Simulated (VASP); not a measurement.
## A VASP study of BaZrO3 (LDA): structure first, properties next

What structure does BaZrO3 take at this level, and what are its properties? The steps: relaxing cell and atoms (LDA), second relaxation, density, ELF and potential (LDA), bands along the symmetry lines (LDA), total and projected DOS (LDA), vibrations at Γ (LDA), volume scan with LDA, fit for LDA and bands along the symmetry lines (LDA + SOC). The start is a cell from a database of measured crystal structures.

Program: VASP 6.6.1. Level of theory: LDA; plane waves and PAW (Ba_sv, Zr_sv, O), in the first sound run; inputs show where later runs differ. Results are calculated unless marked as measured.

### 1. Starting point

Before any relaxation, the start is as follows. The structure is cubic, space group Pm-3m (No. 221). The conventional cell has a = 4.191 Å, b = 4.191 Å, c = 4.191 Å, α = 90.00°, β = 90.00°, γ = 90.00°. Nearest to Ba lie 12 O at 2.96 Å. Zr has 6 O at 2.10 Å nearest. O has 2 Zr at 2.10 Å and 4 Ba at 2.96 Å nearest. Farther neighbours and most contacts between anions are not listed.

Structure file:

```cif
data_structure
_symmetry_space_group_name_H-M 'P 1'
_symmetry_Int_Tables_number 1
_cell_length_a 4.1913
_cell_length_b 4.1913
_cell_length_c 4.1913
_cell_angle_alpha 90.000
_cell_angle_beta 90.000
_cell_angle_gamma 90.000
_cell_volume 73.63
loop_
_atom_site_label
_atom_site_type_symbol
_atom_site_fract_x
_atom_site_fract_y
_atom_site_fract_z
_atom_site_occupancy
Ba1 Ba 0.00000 0.00000 0.00000 1
Zr2 Zr 0.50000 0.50000 0.50000 1
O3 O 0.50000 0.50000 0.00000 1
O4 O 0.50000 0.00000 0.50000 1
O5 O 0.00000 0.50000 0.50000 1
```

### 2. Relaxing cell and atoms (LDA)

Properties are meant for the cell that this level of theory prefers, so cell and atoms are relaxed first (ISIF = 3) until forces and stress are small; EDIFFG sets the threshold. LDA, the lowest rung, knows the local density alone.

File INCAR:

```
SYSTEM = BaZrO3
PREC = Accurate
ENCUT = 520
EDIFF = 1E-06
NELM = 100
ISMEAR = -1
SIGMA = 0.05
LREAL = .FALSE.
ALGO = Normal
GGA = CA
NBANDS = 26
LORBIT = 11
LWAVE = .FALSE.
LCHARG = .FALSE.
KPAR = 2
IBRION = 2
NSW = 60
ISIF = 3
EDIFFG = -0.01
```

File POSCAR:

```
BaZrO3
1.0
    4.1913400000      0.0000000000      0.0000000000
    0.0000000000      4.1913400000      0.0000000000
    0.0000000000      0.0000000000      4.1913400000
Ba Zr O
1 1 3
Direct
    0.0000000000      0.0000000000      0.0000000000
    0.5000000000      0.5000000000      0.5000000000
    0.5000000000      0.5000000000      0.0000000000
    0.5000000000      0.0000000000      0.5000000000
    0.0000000000      0.5000000000      0.5000000000
```

File KPOINTS:

```
Automatic mesh
0
Gamma
5 5 5
0 0 0
```

The projector-augmented-wave data sets are Ba_sv, Zr_sv and O (LDA family, release 64).

Run with:

```
$ mpirun -np 2 vasp_std
```

Log:

```text
[banner, memory and clock lines left out]
running    2 mpi-ranks, on    1 nodes
 distrk:  each k-point on    1 cores,    2 groups
 distr:  one band on    1 cores,    1 groups

 POSCAR found type information on POSCAR BaZrO
 POSCAR found :  3 types and       5 ions
 LDA part: xc-table for (Slater(with rela. corr.)+CA(PZ))
 , standard interpolation
 POSCAR, INCAR and KPOINTS ok, starting setup
 FFT: planning ... GRIDC
 FFT: planning ... GRID_SOFT
 FFT: planning ... GRID
 WAVECAR not read
 entering main loop
       N       E                     dE             d eps       ncg     rms          rms(c)
DAV:   1     0.304009306317E+03    0.30401E+03   -0.22330E+04   520   0.153E+03
DAV:   2    -0.322964550250E+02   -0.33631E+03   -0.32822E+03   646   0.367E+02
DAV:   3    -0.526052646442E+02   -0.20309E+02   -0.20264E+02   838   0.858E+01
DAV:   4    -0.530997992761E+02   -0.49453E+00   -0.49410E+00   736   0.110E+01
DAV:   5    -0.531077787639E+02   -0.79795E-02   -0.79790E-02   756   0.111E+00    0.292E+01
DAV:   6    -0.459821109085E+02    0.71257E+01   -0.40663E+01   594   0.402E+01    0.133E+01
DAV:   7    -0.457960092763E+02    0.18610E+00   -0.31691E+00   700   0.102E+01    0.813E+00
DAV:   8    -0.457255452063E+02    0.70464E-01   -0.36110E-01   654   0.454E+00    0.723E-01
DAV:   9    -0.457216003743E+02    0.39448E-02   -0.50037E-02   764   0.133E+00    0.514E-01
DAV:  10    -0.457215870610E+02    0.13313E-04   -0.13777E-02   706   0.977E-01    0.280E-01
DAV:  11    -0.457211664582E+02    0.42060E-03   -0.25647E-03   656   0.442E-01    0.283E-02
DAV:  12    -0.457211695488E+02   -0.30906E-05   -0.12488E-04   702   0.769E-02    0.241E-02
DAV:  13    -0.457211673213E+02    0.22275E-05   -0.10306E-05   684   0.216E-02    0.312E-03
DAV:  14    -0.457211673343E+02   -0.12988E-07   -0.71369E-07   346   0.754E-03
   1 F= -.45721167E+02 E0= -.45721167E+02  d E =-.457212E+02
 curvature:   0.00 expect dE= 0.000E+00 dE for cont linesearch  0.000E+00
 trial: gam= 0.00000 g(F)=  0.000E+00 g(S)=  0.895E-01 ort = 0.000E+00 (trialstep = 0.100E+01)
 search vector abs. value=  0.895E-01
 bond charge predicted
       N       E                     dE             d eps       ncg     rms          rms(c)
DAV:   1    -0.463557213209E+02   -0.63455E+00   -0.19637E+01   536   0.358E+01    0.899E+00
DAV:   2    -0.458144560482E+02    0.54127E+00   -0.23205E+00   556   0.971E+00    0.322E+00
DAV:   3    -0.457093700639E+02    0.10509E+00   -0.32572E-01   704   0.441E+00    0.731E-01
DAV:   4    -0.457039904265E+02    0.53796E-02   -0.82317E-02   790   0.139E+00    0.659E-01
DAV:   5    -0.457073219503E+02   -0.33315E-02   -0.37945E-03   770   0.367E-01    0.317E-01
DAV:   6    -0.457094981344E+02   -0.21762E-02   -0.55629E-03   784   0.347E-01    0.670E-02
DAV:   7    -0.457095922014E+02   -0.94067E-04   -0.18980E-04   690   0.868E-02    0.247E-02
DAV:   8    -0.457096046904E+02   -0.12489E-04   -0.50340E-05   742   0.392E-02    0.519E-03
DAV:   9    -0.457096044539E+02    0.23645E-06   -0.31585E-06   498   0.957E-03
   2 F= -.45709604E+02 E0= -.45709604E+02  d E =0.115629E-01
 trial-energy change:    0.011563  1 .order    0.013374   -0.089499    0.116248
 step:   0.4481(harm=  0.4350)  dis= 0.00000  next Energy=   -45.741381 (dE=-0.202E-01)
 bond charge predicted
       N       E                     dE             d eps       ncg     rms          rms(c)
DAV:   1    -0.459320604306E+02   -0.22246E+00   -0.58792E+00   536   0.197E+01    0.485E+00
DAV:   2    -0.457764830397E+02    0.15558E+00   -0.73518E-01   596   0.538E+00    0.182E+00
DAV:   3    -0.457421510450E+02    0.34332E-01   -0.97001E-02   682   0.237E+00    0.445E-01
DAV:   4    -0.457397937866E+02    0.23573E-02   -0.35219E-02   786   0.934E-01    0.355E-01
DAV:   5    -0.457407404916E+02   -0.94670E-03   -0.12416E-03   698   0.209E-01    0.201E-01
DAV:   6    -0.457415739103E+02   -0.83342E-03   -0.20708E-03   808   0.236E-01    0.252E-02
DAV:   7    -0.457415892309E+02   -0.15321E-04   -0.15903E-04   658   0.712E-02    0.213E-02
DAV:   8    -0.457415973791E+02   -0.81481E-05   -0.31656E-05   708   0.338E-02    0.432E-03
DAV:   9    -0.457415971785E+02    0.20058E-06   -0.22512E-06   468   0.855E-03
   3 F= -.45741597E+02 E0= -.45741597E+02  d E =-.204298E-01
 curvature:  -0.22 expect dE=-0.138E-05 dE for cont linesearch -0.138E-05
 trial: gam=-0.00834 g(F)=  0.632E-64 g(S)=  0.634E-05 ort = 0.753E-03 (trialstep = 0.890E+00)
 search vector abs. value=  0.549E-09
 reached required accuracy - stopping structural energy minimisation
```

Wall time 24 s (2 MPI ranks of AMD EPYC 7R43, shared host); peak memory 0.29 GiB; 46 s of CPU time.

Lines that name or quote the potential files are left out of all logs, and their timing lines are given in words.

From OUTCAR (step 2):

```text
ion  position               nearest neighbor table
   1  0.000  0.000  0.000-   3 2.96   4 2.96   5 2.96   4 2.96   5 2.96   3 2.96   5 2.96   5 2.96
                             3 2.96   4 2.96   4 2.96   3 2.96   2 3.63   2 3.63   2 3.63   2 3.63
   2  0.500  0.500  0.500-   3 2.10   4 2.10   5 2.10   3 2.10   4 2.10   5 2.10   1 3.63   1 3.63
                             1 3.63   1 3.63   1 3.63   1 3.63   1 3.63   1 3.63
   3  0.500  0.500  0.000-   2 2.10   2 2.10   1 2.96   1 2.96   1 2.96   1 2.96
   4  0.500  0.000  0.500-   2 2.10   2 2.10   1 2.96   1 2.96   1 2.96   1 2.96
   5  0.000  0.500  0.500-   2 2.10   2 2.10   1 2.96   1 2.96   1 2.96   1 2.96

  LATTYP: Found a simple cubic cell.
 ALAT       =     4.1913400000

 Subroutine GETGRP returns: Found 48 space group operations
 (whereof 48 operations were pure point group operations)

The static configuration has the point symmetry O_h .

 Found     10 irreducible k-points:

   k-points           NKPTS =     10   k-points in BZ     NKDIM =     10   number of bands    NBANDS=     26

   dimension x,y,z NGX =    32 NGY =   32 NGZ =   32
   dimension x,y,z NGXF=    64 NGYF=   64 NGZF=   64

   ENCUT  =  520.0 eV  38.22 Ry    6.18 a.u.   7.79  7.79  7.79*2*pi/ulx,y,z

   NELECT =      40.0000    total number of electrons

 k-points in reciprocal lattice and weights: Automatic mesh
   0.00000000  0.00000000  0.00000000       0.008
   0.20000000  0.00000000  0.00000000       0.048
   0.40000000  0.00000000  0.00000000       0.048
   0.20000000  0.20000000  0.00000000       0.096
   0.40000000  0.20000000  0.00000000       0.192
   0.40000000  0.40000000  0.00000000       0.096
   0.20000000  0.20000000  0.20000000       0.064
   0.40000000  0.20000000  0.20000000       0.192
   0.40000000  0.40000000  0.20000000       0.192
   0.40000000  0.40000000  0.40000000       0.064

 average (electrostatic) potential at core
       1 -32.6731       2 -77.6762       3 -70.3499       4 -70.3499       5 -70.3499

 E-fermi :   4.6701

 k-point     1 :       0.0000    0.0000    0.0000
  band No.  band energies     occupation
    ...
     16       2.6002      2.00000
     17       2.6002      2.00000
     18       3.4481      2.00000
     19       3.4481      2.00000
     20       3.4481      2.00000
     21       6.7527      0.00000
     22       6.7527      0.00000
     23       6.7527      0.00000
     24       8.1794      0.00000
     25       8.1794      0.00000
    ...

 k-point     2 :       0.2000    0.0000    0.0000
  band No.  band energies     occupation
    ...
     16       2.2530      2.00000
     17       2.3058      2.00000
     18       2.5692      2.00000
     19       3.3377      2.00000
     20       3.3377      2.00000
     21       6.8967      0.00000
     22       7.6406      0.00000
     23       7.6406      0.00000
     24       8.8135      0.00000
     25       8.8391      0.00000
    ...

 k-point     3 :       0.4000    0.0000    0.0000
  band No.  band energies     occupation
    ...
     16       1.8921      2.00000
     17       1.8921      2.00000
     18       1.9061      2.00000
     19       3.2378      2.00000
     20       3.2378      2.00000
     21       7.1733      0.00000
     22       9.1402      0.00000
     23       9.1402      0.00000
     24       9.8660      0.00000
     25      10.0872      0.00000
    ...

  Total       -0.0147962     -0.0147962     -0.0147962     -0.0000000     -0.0000000      0.0000000
  in kB       -0.3294157     -0.3294157     -0.3294157     -0.0000000     -0.0000000      0.0000000
  external PRESSURE =      -0.3294157 kB  Pullay stress =       0.0000000 kB

  energy-cutoff  :      520.00
  volume of cell :       71.96
      direct lattice vectors                 reciprocal lattice vectors
     4.159478261 -0.000000000 -0.000000000     0.240414768  0.000000000 -0.000000000
    -0.000000000  4.159478261 -0.000000000     0.000000000  0.240414768  0.000000000
     0.000000000 -0.000000000  4.159478261     0.000000000  0.000000000  0.240414768

 POSITION                                       TOTAL-FORCE (eV/Angst)
 -----------------------------------------------------------------------------------
      0.00000      0.00000      0.00000        -0.000000      0.000000      0.000000
      2.07974      2.07974      2.07974         0.000000     -0.000000      0.000000
      2.07974      2.07974     -0.00000        -0.000000      0.000000      0.000000
      2.07974     -0.00000      2.07974        -0.000000     -0.000000      0.000000
     -0.00000      2.07974      2.07974         0.000000     -0.000000      0.000000
 -----------------------------------------------------------------------------------
    total drift:                                0.000000     -0.000000     -0.000000

  FREE ENERGIE OF THE ION-ELECTRON SYSTEM (eV)
  ---------------------------------------------------
  free  energy   TOTEN  =       -45.7415971785 eV

  energy  without entropy=      -45.7415971785  energy(sigma->0) =      -45.74159718

 reached required accuracy - stopping structural energy minimisation

 total charge
# of ion       s       p       d       tot
------------------------------------------
    1        2.000   5.619   0.290   7.909
    2        2.210   6.099   1.484   9.793
    3        1.551   3.475   0.000   5.026
    4        1.551   3.475   0.000   5.026
    5        1.551   3.475   0.000   5.026
--------------------------------------------------
tot          8.862  22.143   1.774  32.780

[... 3 further parts left out ...]
```

The gap is read on the k-mesh alone, so it is an upper bound where the band edges lie off the mesh. Harder data sets than Ba_sv exist (the GW ones), and pressures, volumes and forces can shift noticeably with them. The run keeps the 48 symmetry operations of its start, so it cannot find a distortion of lower symmetry.

Step by step:

| step | energy less that of the first step (eV) | largest force (eV/Å) | pressure (GPa) | volume (Å³) |
| --- | --- | --- | --- | --- |
| 1 | 0.0000 | 0.0000 | -3.83 | 73.63 |
| 2 | 0.0116 | 0.0000 | 5.23 | 69.95 |
| 3 | -0.0204 | 0.0000 | -0.03 | 71.96 |

| conventional cell, symmetrised | before | after | change |
| --- | --- | --- | --- |
| a (Å) | 4.191 | 4.159 | -0.8 % |
| b (Å) | 4.191 | 4.159 | -0.8 % |
| c (Å) | 4.191 | 4.159 | -0.8 % |
| volume (Å³/atom) | 14.73 | 14.39 | -2.3 % |

The relaxed structure:

```xyz
5
Lattice="4.1595 0.0000 0.0000 0.0000 4.1595 0.0000 0.0000 0.0000 4.1595" Properties=species:S:1:pos:R:3 pbc="T T T"
Ba    0.0000    0.0000    0.0000
Zr    2.0797    2.0797    2.0797
O     2.0797    2.0797    0.0000
O     2.0797    0.0000    2.0797
O     0.0000    2.0797    2.0797
```

A gap read on the k-mesh alone can miss the band edges.

Numbers from this step:

- electrons: 40
- bands: 26
- irreducible k-points: 10
- symmetry operations: 48
- free energy (TOTEN): -45.74 eV
- Fermi energy: 4.670 eV
- pressure: -0.03294 GPa
- metallic: no
- valence top at k: 0.4, 0.4, 0.4
- conduction bottom at k: 0, 0, 0
- least direct gap at k: 0, 0, 0
- SCF cycles over all ionic steps: 32
- gap on the k-mesh: 3.225 eV
- least direct gap on the k-mesh: 3.305 eV

It ends with forces that vanish by symmetry and a pressure of -0.03 GPa. The volume lies -2.3 % from that of the database's start, which holds the thermal and zero-point expansion of its experiment.

### 3. Second relaxation

A relaxation keeps the plane waves of the cell it began with, so it is repeated from the new cell, on a basis made for it.

INCAR is that of step 2.

POSCAR, as its differences from that of step 2:

```diff
@@ -2,5 +2,5 @@
 1.0
-    4.1913400000      0.0000000000      0.0000000000
-    0.0000000000      4.1913400000      0.0000000000
-    0.0000000000      0.0000000000      4.1913400000
+    4.1594782607      0.0000000000      0.0000000000
+    0.0000000000      4.1594782607      0.0000000000
+    0.0000000000      0.0000000000      4.1594782607
 Ba Zr O
```

KPOINTS is that of step 2.

Run with:

```
$ mpirun -np 2 vasp_std
```

Log:

```text
[... set-up lines as in an earlier step ...]
 entering main loop
       N       E                     dE             d eps       ncg     rms          rms(c)
DAV:   1     0.306994148499E+03    0.30699E+03   -0.22158E+04   520   0.151E+03
DAV:   2    -0.333012628305E+02   -0.34030E+03   -0.33453E+03   646   0.375E+02
DAV:   3    -0.525703945062E+02   -0.19269E+02   -0.19217E+02   806   0.835E+01
DAV:   4    -0.530655814867E+02   -0.49519E+00   -0.49479E+00   736   0.108E+01
DAV:   5    -0.530739516086E+02   -0.83701E-02   -0.83692E-02   742   0.119E+00    0.306E+01
DAV:   6    -0.459695203931E+02    0.71044E+01   -0.40031E+01   594   0.406E+01    0.140E+01
DAV:   7    -0.458096038880E+02    0.15992E+00   -0.30871E+00   740   0.101E+01    0.850E+00
DAV:   8    -0.457445074636E+02    0.65096E-01   -0.31814E-01   634   0.432E+00    0.657E-01
DAV:   9    -0.457402926696E+02    0.42148E-02   -0.51183E-02   754   0.130E+00    0.484E-01
DAV:  10    -0.457402611126E+02    0.31557E-04   -0.12936E-02   730   0.954E-01    0.252E-01
DAV:  11    -0.457398993745E+02    0.36174E-03   -0.22017E-03   668   0.410E-01    0.282E-02
DAV:  12    -0.457399011380E+02   -0.17635E-05   -0.10908E-04   720   0.729E-02    0.263E-02
DAV:  13    -0.457398992325E+02    0.19055E-05   -0.80444E-06   650   0.200E-02    0.281E-03
DAV:  14    -0.457398992351E+02   -0.26002E-08   -0.56875E-07   318   0.659E-03
   1 F= -.45739899E+02 E0= -.45739899E+02  d E =-.457399E+02
 curvature:   0.00 expect dE= 0.000E+00 dE for cont linesearch  0.000E+00
 trial: gam= 0.00000 g(F)=  0.000E+00 g(S)=  0.492E-05 ort = 0.000E+00 (trialstep = 0.100E+01)
 search vector abs. value=  0.492E-05
 reached required accuracy - stopping structural energy minimisation
```

The job ended after 11 s (2 MPI ranks; peak memory 0.26 GiB; 20 s of CPU time).

From OUTCAR (step 3):

```text
  LATTYP: Found a simple cubic cell.
 ALAT       =     4.1594782607

The static configuration has the point symmetry O_h .

 Found     10 irreducible k-points:

   ENCUT  =  520.0 eV  38.22 Ry    6.18 a.u.   7.73  7.73  7.73*2*pi/ulx,y,z

   NELECT =      40.0000    total number of electrons

 E-fermi :   4.6755

 k-point     1 :       0.0000    0.0000    0.0000
  band No.  band energies     occupation
    ...
     16       2.6001      2.00000
     17       2.6001      2.00000
     18       3.4481      2.00000
     19       3.4481      2.00000
     20       3.4481      2.00000
     21       6.7528      0.00000
     22       6.7528      0.00000
     23       6.7528      0.00000
     24       8.1795      0.00000
     25       8.1795      0.00000
    ...

 k-point     2 :       0.2000    0.0000    0.0000
  band No.  band energies     occupation
    ...
     16       2.2530      2.00000
     17       2.3058      2.00000
     18       2.5692      2.00000
     19       3.3377      2.00000
     20       3.3377      2.00000
     21       6.8968      0.00000
     22       7.6406      0.00000
     23       7.6406      0.00000
     24       8.8135      0.00000
     25       8.8391      0.00000
    ...

  Total       -0.0130312     -0.0130312     -0.0130312      0.0000000      0.0000000     -0.0000000
  in kB       -0.2901197     -0.2901197     -0.2901197      0.0000000      0.0000000     -0.0000000
  external PRESSURE =      -0.2901197 kB  Pullay stress =       0.0000000 kB

  energy-cutoff  :      520.00
  volume of cell :       71.96
      direct lattice vectors                 reciprocal lattice vectors
     4.159478261  0.000000000  0.000000000     0.240414768  0.000000000  0.000000000
     0.000000000  4.159478261  0.000000000     0.000000000  0.240414768  0.000000000
     0.000000000  0.000000000  4.159478261     0.000000000  0.000000000  0.240414768

 POSITION                                       TOTAL-FORCE (eV/Angst)
 -----------------------------------------------------------------------------------
      0.00000      0.00000      0.00000         0.000000      0.000000      0.000000
      2.07974      2.07974      2.07974         0.000000      0.000000      0.000000
      2.07974      2.07974      0.00000         0.000000      0.000000      0.000000
      2.07974      0.00000      2.07974         0.000000      0.000000      0.000000
      0.00000      2.07974      2.07974         0.000000      0.000000      0.000000
 -----------------------------------------------------------------------------------
    total drift:                                0.000000     -0.000000     -0.000000

  FREE ENERGIE OF THE ION-ELECTRON SYSTEM (eV)
  ---------------------------------------------------
  free  energy   TOTEN  =       -45.7398992351 eV

  energy  without entropy=      -45.7398992350  energy(sigma->0) =      -45.73989924

 total charge
# of ion       s       p       d       tot
------------------------------------------
    1        2.000   5.619   0.290   7.909
    2        2.210   6.098   1.484   9.793
    3        1.551   3.475   0.000   5.027
    4        1.551   3.475   0.000   5.027
    5        1.551   3.475   0.000   5.027
--------------------------------------------------
tot          8.864  22.143   1.774  32.781

[... 5 parts as in an earlier step ...]

[... 6 further parts left out ...]
```

Little changed from the start: no atom moved by 0.005 Å and no cell edge by 0.1 %.

Numbers from this step:

* Fermi energy: 4.676 eV
* pressure: -0.02901 GPa
* SCF cycles over all ionic steps: 14

It ends with forces that vanish by symmetry and a pressure of -0.03 GPa. The volume moved by under 0.01 %: the run met its threshold at the first step.

[end of part 1 of 6]

[Lines on the potential files, build, host, timing and source positions are cut from VASP's logs without a mark.]

[Logs are printed without paths, hosts, clocks, repeated set-up lines and the standing remarks that a program may print on its own settings, such as how far it seeks lower states.]

[Hosts, paths, dates, database ids (printed as entryN), source tags and the programs' standing remarks are cut or masked in the printed files.]

[A measured line is paired with the nearest computed mode of its activity, which favours agreement.]

[In band tables of VASP the shares of atoms and orbitals are scaled to a sum of 1 inside the atoms' spheres.]
